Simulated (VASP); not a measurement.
VASP runs on W (bcc) share one base input (PBEsol GGA, plane waves, VASP's PBE PAW potentials (set 64)) and change the settings named in each case.

### POSCAR
```
W
2.736640
 -0.5773503274   0.5773503274   0.5773503274
  0.5773503274  -0.5773503274   0.5773503274
  0.5773503274   0.5773503274  -0.5773503274
W
1
Cart
  0.0000000000   0.0000000000   0.0000000000
```

### KPOINTS
```
Automatic mesh
0
Gamma
14 14 14
0 0 0
```

**INCAR**
```
# general
SYSTEM =W
PREC   =Accurate
ENCUT  =550
LREAL  =F
LASPH  =T

# electronic loop
EDIFF  =1E-7   # SCF stop (eV)
NELM   =100   # most electronic steps
ALGO   =Normal   # blocked Davidson
LMAXMIX=6

# smearing
ISMEAR =1   # Methfessel-Paxton
SIGMA  =0.1   # width (eV)

# functional
GGA    =PS   # PBEsol

# ions
ISIF   =2   # forces and stress, cell fixed

# output
LWAVE  =F
LCHARG =F
```

POTCAR, in this order: W_sv (PBE.64 set). Program: vasp_std.

```tsv
change	E (eV/atom)	P (GPa)	electronic steps
base run	-13.7955	-0.58	12
NBANDS = 8, NEDOS = 601	(withheld)	(withheld)	(withheld)
NBANDS = 9, NEDOS = 601	-13.7955	-0.58	12
NBANDS = 11, NEDOS = 601	-13.7955	-0.58	12
NBANDS = 15, NEDOS = 601	-13.7955	-0.59	12
NBANDS = 23, NEDOS = 601	-13.7955	-0.58	13
NBANDS = 39, NEDOS = 601	-13.7955	-0.58	13
NBANDS = 71, NEDOS = 601	-13.7955	-0.58	13
NBANDS = 135, NEDOS = 601	-13.7955	-0.58	13
```

### Question
What belongs in the gaps?

### Answer

- NBANDS = 8, NEDOS = 601, E (eV/atom): -13.7943
- NBANDS = 8, NEDOS = 601, P (GPa): -0.47
- NBANDS = 8, NEDOS = 601, electronic steps: 14

Eight bands are too few for this metal: the energy settles at -13.7955 eV/atom from nine bands on, so the shifts in energy and pressure at eight are artefacts of the band count. Unless said otherwise, spin-orbit coupling is left out, though it shifts the bands of the heavy elements here.

The compound is W in the bcc structure. The cell was not relaxed at this level.
